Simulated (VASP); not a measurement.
# YLuAs2 (R-3m) in VASP: settings compared

YLuAs2 is run at these levels: PBE, r2SCAN; tasks: single point.

All numbers are computed with VASP 6.6.1; they aren't measurements. Logs are shortened: lines on timing, memory, paths and dates and some standing lists are left out, and cuts for length are marked.

### 1 The cell of the first run

The structure is trigonal, space group R-3m (No. 166). Conventional cell: a = 4.070 Å, b = 4.070 Å, c = 19.898 Å, α = 90.00°, β = 90.00°, γ = 120.00°. Y (site symmetry -3m) has 6 As at 2.90 Å within 3.8 Å. Within 3.8 Å of Lu (site symmetry -3m) lie 6 As at 2.85 Å. Within 3.8 Å of As (site symmetry 3m) lie 3 Lu at 2.85 Å and 3 Y at 2.90 Å.

### 2 Single point, PBE

INCAR

```
PREC = Accurate ; ENCUT = 520
EDIFF = 1E-7 ; ISMEAR = -1
SIGMA = 0.02 ; LREAL = False
LASPH = True ; NELM = 60
ALGO = Normal ; ISIF = 2
LWAVE = False ; LCHARG = False
GGA = PE ; NBANDS = 31
```

KPOINTS

```
Automatic mesh
0
Gamma
  6 6 6
```

POSCAR

```
YLuAs2
1.0
    2.0351943481      1.1750200047      6.6326432020
   -2.0351943481      1.1750200047      6.6326432020
    0.0000000000     -2.3500400095      6.6326432020
Y Lu As
1 1 2
Direct
    1.0000000000      0.0000000000      0.0000000000
    0.5000000000      0.5000000000      0.5000000000
    0.2478776929      0.2478776929      0.2478776929
    0.7521223071      0.7521223071      0.7521223071
```

Potentials or basis: VASP PAW PBE potentials, release 64 (Y_sv, Lu, As).

Run with:

```
$ cat potpaw_PBE.64/Y_sv/POTCAR potpaw_PBE.64/Lu/POTCAR potpaw_PBE.64/As/POTCAR > POTCAR
$ mpirun -np 1 vasp_std > vasp.out
```

OUTCAR:

```text
PREC = Accurate
   ENCUT = 520
   EDIFF = 1E-7
   ISMEAR = -1
   LREAL = False
   LASPH = True
   NELM = 60
   ISIF = 2
   GGA = PE

 ion  position               nearest neighbor table
   1  0.000  0.000  0.000-   4 2.90   4 2.90   3 2.90   3 2.90   4 2.90   3 2.90   2 4.06   2 4.06
                             2 4.06   2 4.06   2 4.06   2 4.06
   2  0.500  0.500  0.500-   3 2.85   3 2.85   4 2.85   4 2.85   3 2.85   4 2.85   1 4.06   1 4.06
                             1 4.06   1 4.06   1 4.06   1 4.06
   3  0.248  0.248  0.248-   2 2.85   2 2.85   2 2.85   1 2.90   1 2.90   1 2.90
   4  0.752  0.752  0.752-   2 2.85   2 2.85   2 2.85   1 2.90   1 2.90   1 2.90

  LATTYP: Found a trigonal (rhomboedric) cell.
 ALAT       =     7.0366642588
 COS(alpha) =     0.8326953116

  Lattice vectors:

 A1 = (   2.0351943481,   1.1750200047,   6.6326432020)
 A2 = (  -2.0351943481,   1.1750200047,   6.6326432020)
 A3 = (   0.0000000000,  -2.3500400095,   6.6326432020)

Analysis of symmetry for initial positions (statically):
=====================================================================
 Subroutine PRICEL returns:
 Original cell was already a primitive cell.

 Routine SETGRP: Setting up the symmetry group for a
 trigonal (rhombohedral) supercell.

 Subroutine GETGRP returns: Found 12 space group operations
 (whereof 12 operations were pure point group operations)
 out of a pool of 12 trial point group operations.

The static configuration has the point symmetry D_3d.

Analysis of symmetry for dynamics (positions and initial velocities):
=====================================================================
 Subroutine PRICEL returns:
 Original cell was already a primitive cell.

 Routine SETGRP: Setting up the symmetry group for a
 trigonal (rhombohedral) supercell.

 Subroutine GETGRP returns: Found 12 space group operations
 (whereof 12 operations were pure point group operations)
 out of a pool of 12 trial point group operations.

The dynamic configuration has the point symmetry D_3d.

 Subroutine INISYM returns: Found 12 space group operations
 (whereof 12 operations are pure point group operations),
 and found     1 'primitive' translations

----------------------------------------------------------------------------------------

                                     Primitive cell

  volume of cell :      95.1676

[... 90 lines left out ...]
   ENCUT  =  520.0 eV  38.22 Ry    6.18 a.u.  13.08 13.08 13.08*2*pi/ulx,y,z
   NELM   =     60;   NELMIN=  2; NELMDL= -5     # of ELM steps
   EDIFF  = 0.1E-06   stopping-criterion for ELM
   LREAL  =      F    real-space projection
   EDIFFG = 0.1E-05   stopping-criterion for IOM
   NSW    =      0    number of steps for IOM
   IBRION =     -1    ionic relax: 0-MD 1-quasi-New 2-CG
   NFREE  =      0    steps in history (QN), initial steepest desc. (CG)
   ISIF   =      2    stress and relaxation
   ISYM   =      2    0-nonsym 1-usesym 2-fastsym
   POTIM  = 0.5000    time-step for ionic-motion
   TEBEG  =    0.0;   TEEND  =   0.0 temperature during run
   PSTRESS=    0.0 pullay stress
   NELECT =      46.0000    total number of electrons
   NUPDOWN=      -1.0000    fix difference up-down
   EMIN   =  10.00;   EMAX   =-10.00  energy-range for DOS
   EFERMI =   0.00;   METHOD = LEGACY
   ISMEAR =    -1;   SIGMA  =   0.02  broadening in eV -4-tet -1-fermi 0-gaus
   EFERMI_NEDOS =   21; number of points for ismear=-14 and -15
   IALGO  =     38    algorithm
   IMIX   =      4    mixing-type and parameters
     AMIX     =   0.40;   BMIX     =  1.00
     AMIX_MAG =   1.60;   BMIX_MAG =  1.00
  volume/ion in A,a.u.               =      23.79       160.56
  Fermi-wavevector in a.u.,A,eV,Ry     =   1.284787  2.427895 22.458829  1.650677
  Thomas-Fermi vector in A             =   2.416960
   LORBIT       =      0    0 simple, 1 ext, 2 COOP (PROOUT), +10 PAW based schemes
   GGA     = PE    functional components
   LHFCALC =     F    Hartree Fock is set to
   AEXX    =    0.0000 exact exchange contribution
   IVDW    =     0    specifies the selected vdW correction
   LEPSILON=     F    determine dielectric tensor
   LRPA    =     F    only Hartree local field effects (RPA)
 non-spin polarized calculation
  energy-cutoff  :      520.00
  volume of cell :       95.17
 maximum number of plane-waves:      2587
 NGX is ok and might be reduce to    54
   NGX = 27   NGY = 27   NGZ = 27

 number of electron      45.9999998 magnetization

 Free energy of the ion-electron system (eV)
  ---------------------------------------------------
  ext. energy  EPLUGINS =         0.00000000
  ---------------------------------------------------
  free energy    TOTEN  =       -26.27828828 eV

  energy without entropy =      -26.27757095  energy(sigma->0) =      -26.27792962

 E-fermi :   3.7743     XC(G=0): -10.3534

 val. band max:        3.7604997260   @ k =  -0.3333   0.3333   0.3333
 cond. band min:       3.9209471589   @ k =  -0.3333  -0.3333   0.1667
 fundamental gap:      0.1604474329
 Fermi energy:         3.7743177770

 k-point     1 :       0.0000    0.0000    0.0000
  band No.  band energies     occupation
      1     -52.1973      2.00000
      2     -38.6259      2.00000
      3     -22.8973      2.00000
      4     -22.8426      2.00000
      5     -22.8426      2.00000
      6     -18.6807      2.00000
[... 805 lines left out ...]
     30       8.4920      0.00000
     31       8.9311      0.00000

 [... further k-points ...]

------------------------ aborting loop because EDIFF is reached ----------------------------------------

  FORCE on cell =-STRESS in cart. coord.  units (eV):
  Direction    XX          YY          ZZ          XY          YZ          ZX
  --------------------------------------------------------------------------------------
  -------------------------------------------------------------------------------------
  Total        0.3134700      0.3134700      0.3665436      0.0000000     -0.0000000     -0.0000000
  in kB        5.2773692      5.2773692      6.1708812      0.0000000     -0.0000000     -0.0000000
  external PRESSURE =       5.5752065 kB  Pullay stress =       0.0000000 kB

 VOLUME and BASIS-vectors are now :
 -----------------------------------------------------------------------------
  energy-cutoff  :      520.00
  volume of cell :       95.17
      direct lattice vectors                 reciprocal lattice vectors
     2.035194348  1.175020005  6.632643202     0.245676783  0.141841557  0.050256485
    -2.035194348  1.175020005  6.632643202    -0.245676783  0.141841557  0.050256485
     0.000000000 -2.350040009  6.632643202     0.000000000 -0.283683113  0.050256485

 POSITION                                       TOTAL-FORCE (eV/Angst)
 -----------------------------------------------------------------------------------
      0.00000      0.00000      0.00000        -0.000000     -0.000000     -0.000000
      0.00000     -0.00000      9.94896         0.000000     -0.000000     -0.000000
      0.00000     -0.00000      4.93225        -0.000000     -0.000000      0.060546
      0.00000     -0.00000     14.96568        -0.000000      0.000000     -0.060546
 -----------------------------------------------------------------------------------
    total drift:                                0.000000     -0.000000      0.000000

  FREE ENERGIE OF THE ION-ELECTRON SYSTEM (eV)
  ---------------------------------------------------
  free  energy   TOTEN  =       -26.2782882819 eV

  energy  without entropy=      -26.2775709489  energy(sigma->0) =      -26.27792962
```

stdout:

```text
POSCAR found type information on POSCAR Y LuAs
 POSCAR found :  3 types and       4 ions
 scaLAPACK will be used
 LDA part: xc-table for (Slater+PW92), standard interpolation
 POSCAR, INCAR and KPOINTS ok, starting setup
 FFT: planning ... GRIDC
 FFT: planning ... GRID_SOFT
 FFT: planning ... GRID
 WAVECAR not read
 entering main loop
```

It took 5.5 min on 1 thread of AMD EPYC 7R13 (Zen 3), shared host; peak memory 0.45 GiB.

Results:

- Free energy: -26.2783 eV
- Pressure: 0.6 GPa
- Largest force: 0.061 eV/Å
- Band gap on the k mesh: zero (bands 23 and 24 overlap by 1.03 eV)

Forces in eV/Å, atoms in the order of the input:
```
Y    0.000  0.000  0.000
Lu   0.000  0.000  0.000
As   0.000  0.000  0.061
As   0.000  0.000 -0.061
```

Levels at points of the mesh, in eV from the Fermi level:
```tsv
k point	band 19	band 20	band 21	band 22	band 23	band 24	band 25	band 26	band 27	band 28
(0.00, 0.00, 0.00)	-1.97	-1.97	0.63	0.63	0.66	1.53	1.53	1.54	2.35	2.35
(0.50, 0.00, 0.00)	-3.42	-2.26	-2.09	-1.47	-1.40	1.53	1.66	4.07	4.29	4.30
(0.50, 0.50, 0.00)	-2.94	-1.96	-1.94	-0.73	-0.70	-0.38	3.39	3.43	3.81	3.94
(0.50, 0.50, 0.50)	-2.39	-1.19	-1.19	-1.08	-1.08	2.14	2.25	2.38	2.38	2.67
```

Caveat: spin-orbit coupling is left out, which moves the levels of the heavy elements.

### 3 Single point, PBE

INCAR

```
SYSTEM = YLuAs2
  PREC = Accurate
  ENCUT = 520
  EDIFF = 1E-6
  ISMEAR = -1
  SIGMA = 0.02
  LREAL = .FALSE.
  LASPH = .TRUE.
  NELM = 100
  ALGO = Normal
  ISIF = 2
  LWAVE = .FALSE.
  LCHARG = .FALSE.
  GGA = PE
  NBANDS = 31
```

KPOINTS

```
Automatic mesh
0
G
  6 6 6
  0 0 0
```

POSCAR is that of step 2.

Potentials or basis: VASP PAW PBE potentials, release 64 (Y_sv, Lu, As).

Run with:

```
$ cat potpaw_PBE.64/Y_sv/POTCAR potpaw_PBE.64/Lu/POTCAR potpaw_PBE.64/As/POTCAR > POTCAR
$ mpirun -np 1 vasp_std > vasp.out
```

It took 4.7 min on 1 thread of AMD EPYC 7R13 (Zen 3), shared host; peak memory 0.45 GiB.

It converged, with:

```
Free energy            : -26.2783 eV
Pressure               : 0.6 GPa
Largest force          : 0.061 eV/Å
Band gap on the k mesh : zero (bands 23 and 24 overlap by 1.03 eV)
```

Forces on the atoms (eV/Å):
```
Y    0.000  0.000  0.000
Lu   0.000  0.000  0.000
As   0.000  0.000  0.061
As   0.000  0.000 -0.061
```

Stress tensor (GPa, compression positive):
```
0.54 0.00 0.00
0.00 0.54 0.00
0.00 0.00 0.63
```

Levels at points of the mesh, in eV from the Fermi level:
```tsv
k point	band 21	band 22	band 23	band 24	band 25	band 26
(0.00, 0.00, 0.00)	0.63	0.63	0.66	1.53	1.53	1.54
(0.50, 0.00, 0.00)	-2.09	-1.47	-1.40	1.53	1.66	4.07
(0.50, 0.50, 0.00)	-1.94	-0.73	-0.70	-0.38	3.39	3.43
(0.50, 0.50, 0.50)	-1.19	-1.08	-1.08	2.14	2.25	2.38
```

Caveat: spin-orbit coupling is left out, which moves the levels of the heavy elements.

### 4 Single point, r2SCAN

POSCAR is that of step 3.

INCAR.step1

```
PREC = Accurate ; ENCUT = 520
ISMEAR = -1 ; SIGMA = 0.02
LREAL = F ; LASPH = T
NELM = 80 ; NBANDS = 31
GGA = PE ; ALGO = Normal
EDIFF = 1E-4 ; LWAVE = T
LCHARG = F
```

INCAR.step2

```
PREC = Accurate ; ENCUT = 520
EDIFF = 1E-6 ; ISMEAR = -1
SIGMA = 0.02 ; LREAL = F
LASPH = T ; NELM = 80
ALGO = Normal ; ISIF = 2
LWAVE = F ; LCHARG = T
METAGGA = R2SCAN ; LMIXTAU = T
LELF = T ; LVHAR = T
NBANDS = 31 ; ISTART = 1
```

KPOINTS

```
regular mesh
0
Gamma
  6 6 6
```

Run with:

```
$ cat potpaw_PBE.64/Y_sv/POTCAR potpaw_PBE.64/Lu/POTCAR potpaw_PBE.64/As/POTCAR > POTCAR
$ cp INCAR.step1 INCAR
$ mpirun -np 1 vasp_std > vasp.out
$ cp INCAR.step2 INCAR
$ mpirun -np 1 vasp_std > vasp.out
```

Run time: 21 min. Hardware: 1 thread of AMD EPYC 7R13 (Zen 3), shared host; peak memory 0.5 GiB.

Results (log left out):

| Property | Result |
| --- | --- |
| Free energy | -94.8122 eV |
| Pressure | 0.2 GPa |
| Largest force | 0.032 eV/Å |
| Band gap on the k mesh | zero (bands 23 and 24 overlap by 0.70 eV) |

Forces in eV/Å, atoms in the order of the input:
```
Y    0.000  0.000  0.000
Lu   0.000  0.000  0.000
As   0.000  0.000  0.032
As   0.000  0.000 -0.032
```

Levels at points of the mesh, in eV from the Fermi level:
```csv
k point,band 20,band 21,band 22,band 23,band 24,band 25,band 26,band 27
"(0.00, 0.00, 0.00)",-2.26,0.38,0.38,0.40,1.64,1.64,1.65,2.39
"(0.50, 0.00, 0.00)",-2.55,-2.38,-1.77,-1.69,1.64,1.78,4.26,4.53
"(0.50, 0.50, 0.00)",-2.25,-2.24,-1.03,-1.00,-0.30,3.50,3.75,4.08
"(0.50, 0.50, 0.50)",-1.46,-1.46,-1.33,-1.33,2.33,2.44,2.51,2.51
```

Caveat: the PAW data sets were made with another functional, which shifts forces and pressure a little; spin-orbit coupling is left out, which moves the levels of the heavy elements.

The gap in the log of VASP goes by the Fermi energy; the results here count the filled bands.